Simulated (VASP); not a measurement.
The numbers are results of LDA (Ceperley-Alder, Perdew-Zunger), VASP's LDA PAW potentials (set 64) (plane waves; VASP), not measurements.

Input for VASP

KPOINTS:
```
Automatic mesh
0
Gamma
7 7 7
0 0 0
```

INCAR:
```
ALGO = Normal
EDIFF = 1E-6
EDIFFG = -0.02
ENCUT = 400
IBRION = 2
ISIF = 3
ISMEAR = 1
LASPH = .TRUE.
LCHARG = .FALSE.
LMAXMIX = 6
LREAL = .FALSE.
LWAVE = .FALSE.
NELM = 100
NSW = 60
PREC = Accurate
SIGMA = 0.1
SYSTEM = CeRh3
```

**POSCAR**
```
CeRh3
1.0
  3.9673650737   0.0000000000   0.0000000000
  0.0000000000   3.9673650737   0.0000000000
  0.0000000000   0.0000000000   3.9673650737
Ce Rh
1 3
Cartesian
  3.9673650737   3.9673650737   0.0000000000
  1.9836825368   0.0000000000   1.9836825368
  0.0000000000   1.9836825368   1.9836825368
  1.9836825368   1.9836825368   0.0000000000
```

POTCAR, in this order: Ce Rh_pv (LDA.64 set). Program: vasp_std.

Output

File OSZICAR:
```
       N       E                     dE             d eps       ncg     rms          rms(c)
DAV:   1     0.587275871938E+03    0.58728E+03   -0.27639E+04  1456   0.179E+03
DAV:   2     0.266084294860E+02   -0.56067E+03   -0.54631E+03  1376   0.498E+02
DAV:   3    -0.346854589207E+02   -0.61294E+02   -0.57840E+02  1816   0.137E+02
DAV:   4    -0.379631650490E+02   -0.32777E+01   -0.31375E+01  2108   0.299E+01
DAV:   5    -0.381606735308E+02   -0.19751E+00   -0.19720E+00  2192   0.612E+00    0.122E+03
DAV:   6    -0.386807961246E+02   -0.52012E+00   -0.71586E+01  2006   0.492E+01    0.413E+02
DAV:   7    -0.985396258897E+02   -0.59859E+02   -0.51923E+02  2138   0.656E+01    0.123E+03
DAV:   8    -0.362487061305E+02    0.62291E+02   -0.49791E+02  1960   0.139E+02    0.305E+02
DAV:   9    -0.412564937185E+02   -0.50078E+01   -0.34926E+01  2022   0.285E+01    0.201E+01
DAV:  10    -0.400235356961E+02    0.12330E+01   -0.25002E+00  2084   0.733E+00    0.980E+01
DAV:  11    -0.391506788394E+02    0.87286E+00   -0.36451E-01  1922   0.328E+00    0.772E+01
DAV:  12    -0.374610368301E+02    0.16896E+01   -0.73403E-01  1872   0.579E+00    0.792E+01
DAV:  13    -0.370362599693E+02    0.42478E+00   -0.15765E-01  2548   0.217E+00    0.692E+01
DAV:  14    -0.365558119713E+02    0.48045E+00   -0.12440E-01  1918   0.252E+00    0.647E+01
DAV:  15    -0.353280626733E+02    0.12277E+01   -0.21918E+00  1828   0.998E+00    0.852E+01
DAV:  16    -0.353434392010E+02   -0.15377E-01   -0.30227E-01  2272   0.172E+00    0.853E+01
DAV:  17    -0.353107782007E+02    0.32661E-01   -0.40099E-02  1916   0.114E+00    0.918E+01
DAV:  18    -0.354473582385E+02   -0.13658E+00   -0.19657E+00  1840   0.793E+00    0.228E+02
DAV:  19    -0.353491845369E+02    0.98174E-01   -0.18351E-01  2168   0.249E+00    0.227E+02
DAV:  20    -0.354970680166E+02   -0.14788E+00   -0.45310E+00  1792   0.134E+01    0.118E+02
DAV:  21    -0.352610587338E+02    0.23601E+00   -0.11939E+00  1788   0.658E+00    0.213E+02
DAV:  22    -0.352625621800E+02   -0.15034E-02   -0.24463E-02  1720   0.940E-01    0.235E+02
DAV:  23    -0.352636963618E+02   -0.11342E-02   -0.50078E-03  2152   0.417E-01    0.220E+02
DAV:  24    -0.352771244737E+02   -0.13428E-01   -0.12841E-01  1822   0.203E+00    0.209E+02
DAV:  25    -0.352821090076E+02   -0.49845E-02   -0.40348E-01  1734   0.405E+00    0.535E+01
DAV:  26    -0.352950541184E+02   -0.12945E-01   -0.50154E-01  1738   0.416E+00    0.462E+01
DAV:  27    -0.352654962761E+02    0.29558E-01   -0.21179E-01  1818   0.267E+00    0.188E+01
DAV:  28    -0.352779186074E+02   -0.12422E-01   -0.89028E-02  1736   0.180E+00    0.310E+00
DAV:  29    -0.352640793494E+02    0.13839E-01   -0.59130E-02  1870   0.141E+00    0.119E+01
DAV:  30    -0.352654200755E+02   -0.13407E-02   -0.49435E-03  1782   0.457E-01    0.391E+00
DAV:  31    -0.352629364306E+02    0.24836E-02   -0.10140E-02  1906   0.585E-01    0.468E+00
DAV:  32    -0.352626999633E+02    0.23647E-03   -0.12159E-03  2054   0.173E-01    0.356E+00
DAV:  33    -0.352628246786E+02   -0.12472E-03   -0.20157E-03  1954   0.238E-01    0.251E+00
DAV:  34    -0.352626864517E+02    0.13823E-03   -0.18628E-03  1606   0.246E-01    0.129E+00
DAV:  35    -0.352626909493E+02   -0.44975E-05   -0.40224E-04  1692   0.123E-01    0.843E-01
DAV:  36    -0.352626759161E+02    0.15033E-04   -0.43172E-05  1682   0.431E-02    0.359E-01
DAV:  37    -0.352626741216E+02    0.17945E-05   -0.17691E-05  1640   0.235E-02    0.173E-01
DAV:  38    -0.352626728124E+02    0.13092E-05   -0.47185E-06  1272   0.134E-02    0.277E-01
DAV:  39    -0.352626723683E+02    0.44412E-06   -0.13253E-05  1572   0.251E-02    0.264E-01
DAV:  40    -0.352626717088E+02    0.65952E-06   -0.23583E-06  1136   0.108E-02
   1 F= -.35262672E+02 E0= -.35263404E+02  d E =-.352627E+02
       N       E                     dE             d eps       ncg     rms          rms(c)
DAV:   1    -0.352777572271E+02   -0.15085E-01   -0.31731E-01  1480   0.468E+00    0.198E+01
DAV:   2    -0.352700457793E+02    0.77114E-02   -0.18241E-01  1772   0.264E+00    0.162E+01
DAV:   3    -0.366175484478E+02   -0.13475E+01   -0.10647E+01  1970   0.129E+01    0.234E+02
DAV:   4    -0.352421341411E+02    0.13754E+01   -0.14880E+01  1978   0.205E+01    0.120E+01
DAV:   5    -0.352873143712E+02   -0.45180E-01   -0.39185E-01  1958   0.277E+00    0.217E+01
DAV:   6    -0.352918491451E+02   -0.45348E-02   -0.61590E-03  2140   0.344E-01    0.227E+01
DAV:   7    -0.352782803383E+02    0.13569E-01   -0.19836E-02  1720   0.988E-01    0.956E+00
DAV:   8    -0.352869884819E+02   -0.87081E-02   -0.58915E-03  1948   0.484E-01    0.111E+01
DAV:   9    -0.353149107737E+02   -0.27922E-01   -0.43086E-02  1736   0.145E+00    0.177E+01
DAV:  10    -0.352704897637E+02    0.44421E-01   -0.10530E-01  1874   0.190E+00    0.591E+00
DAV:  11    -0.352628750587E+02    0.76147E-02   -0.29651E-02  1922   0.948E-01    0.152E+00
DAV:  12    -0.352626513644E+02    0.22369E-03   -0.14271E-03  2174   0.157E-01    0.232E+00
DAV:  13    -0.352626193537E+02    0.32011E-04   -0.79995E-05  1532   0.370E-02    0.190E+00
DAV:  14    -0.352623807591E+02    0.23859E-03   -0.12799E-03  1762   0.203E-01    0.851E-02
DAV:  15    -0.352623836743E+02   -0.29152E-05   -0.71394E-05  1964   0.353E-02    0.292E-01
DAV:  16    -0.352623846201E+02   -0.94578E-06   -0.11389E-05  1616   0.203E-02    0.431E-01
DAV:  17    -0.352623846454E+02   -0.25314E-07   -0.48809E-07   934   0.439E-03
   2 F= -.35262385E+02 E0= -.35263116E+02  d E =0.287063E-03
       N       E                     dE             d eps       ncg     rms          rms(c)
DAV:   1    -0.352715387806E+02   -0.91542E-02   -0.17624E-01  1488   0.349E+00    0.151E+01
DAV:   2    -0.352692745432E+02    0.22642E-02   -0.12566E-01  1802   0.213E+00    0.149E+01
DAV:   3    -0.352783956186E+02   -0.91211E-02   -0.31028E-01  1878   0.309E+00    0.191E+01
DAV:   4    -0.352630817125E+02    0.15314E-01   -0.71309E-02  1886   0.146E+00    0.393E+00
DAV:   5    -0.352627364353E+02    0.34528E-03   -0.60407E-03  1988   0.394E-01    0.659E-01
DAV:   6    -0.352627084269E+02    0.28008E-04   -0.22378E-04  1806   0.891E-02    0.281E-01
DAV:   7    -0.352627087226E+02   -0.29573E-06   -0.10871E-05  1652   0.174E-02    0.456E-01
DAV:   8    -0.352627125241E+02   -0.38015E-05   -0.15531E-05  1726   0.238E-02    0.609E-01
DAV:   9    -0.352627081114E+02    0.44127E-05   -0.74060E-05  1944   0.426E-02    0.212E-01
DAV:  10    -0.352627078221E+02    0.28935E-06   -0.50290E-06  1512   0.145E-02
   3 F= -.35262708E+02 E0= -.35263438E+02  d E =-.361133E-04
```

**OUTCAR**
```
------------------------ aborting loop because EDIFF is reached ----------------------------------------
  FORCE on cell =-STRESS in cart. coord.  units (eV):
  Direction    XX          YY          ZZ          XY          YZ          ZX
  --------------------------------------------------------------------------------------
  Total        0.0016196      0.0016196      0.0016196      0.0000000     -0.0000000      0.0000000
  in kB        0.0415935      0.0415935      0.0415935      0.0000000     -0.0000000      0.0000000
  external PRESSURE =       0.0415935 kB  Pullay stress =       0.0000000 kB
  volume of cell :       62.39
      direct lattice vectors                 reciprocal lattice vectors
     3.966126760  0.000000000 -0.000000000     0.252135159 -0.000000000  0.000000000
     0.000000000  3.966126760  0.000000000    -0.000000000  0.252135159 -0.000000000
    -0.000000000  0.000000000  3.966126760     0.000000000 -0.000000000  0.252135159
  FREE ENERGIE OF THE ION-ELECTRON SYSTEM (eV)
  ---------------------------------------------------
  free  energy   TOTEN  =       -35.2627078221 eV

  energy  without entropy=      -35.2648987302  energy(sigma->0) =      -35.26343812

 reached required accuracy - stopping structural energy minimisation
```
(Selected blocks of OUTCAR.)

CONTCAR:
```
CeRh3
   1.00000000000000
     3.9661267597983874    0.0000000000000000   -0.0000000000000000
     0.0000000000000000    3.9661267597983874    0.0000000000000000
    -0.0000000000000000    0.0000000000000000    3.9661267597983874
  Ce              Rh
     1     3
Direct
     0.0000000000000000    0.0000000000000000    0.0000000000000000
     0.5000000000000000    0.0000000000000000    0.5000000000000000
     0.0000000000000000    0.5000000000000000    0.5000000000000000
     0.5000000000000000    0.5000000000000000    0.0000000000000000
```

**OUTCAR**
```
 val. band max:       11.2468883709   @ k =   0.2857   0.2857   0.0000

 cond. band min:      11.3272481395   @ k =   0.1429   0.1429   0.0000


 Fermi energy:        11.3242844205

 k-point     1 :       0.0000    0.0000    0.0000
  band No.  band energies     occupation
      1     -34.8322      2.00000
      2     -34.8322      2.00000
      3     -34.8322      2.00000
      4     -34.6627      2.00000
      5     -34.6627      2.00000
      6     -34.6627      2.00000
      7     -34.4713      2.00000
      8     -34.4713      2.00000
      9     -34.4713      2.00000
     10     -22.2527      2.00000
     11      -5.0927      2.00000
     12      -5.0927      2.00000
     13      -5.0927      2.00000
     14       5.0817      2.00000
     15       5.6679      2.00000
     16       5.6679      2.00000
     17       6.3234      2.00000
     18       6.3234      2.00000
     19       6.3234      2.00000
     20       6.7888      2.00000
     21       9.1022      2.00000
     22       9.1022      2.00000
     23       9.1022      2.00000
     24      10.8772      2.00000
     25      10.8772      2.00000
     26      11.6538     -0.00003
     27      12.0749     -0.00000
     28      12.0749     -0.00000
     29      12.0749     -0.00000
     30      12.0862     -0.00000
     31      12.0862     -0.00000
     32      12.0862     -0.00000
     33      12.1592     -0.00000
     34      12.1925     -0.00000

 k-point     2 :       0.1429    0.0000    0.0000
  band No.  band energies     occupation
      1     -34.8229      2.00000
      2     -34.8229      2.00000
      3     -34.8188      2.00000
      4     -34.6656      2.00000
      5     -34.6656      2.00000
      6     -34.6632      2.00000
      7     -34.4881      2.00000
      8     -34.4780      2.00000
      9     -34.4780      2.00000
     10     -22.2391      2.00000
     11      -5.2433      2.00000
     12      -5.1168      2.00000
     13      -5.1168      2.00000
     14       5.3541      2.00000
...
```

The structure comes from a computed database's CeRh3 entry (Pm-3m); how it stands against other phases isn't given here. This run relaxes it. Symmetry was kept, so distortions that lower it aren't found. The start is the result of an earlier pass. The run is not spin-polarised, so no magnetic state was tried. The electron count is odd and the run is not spin-polarised, which forces a metal.
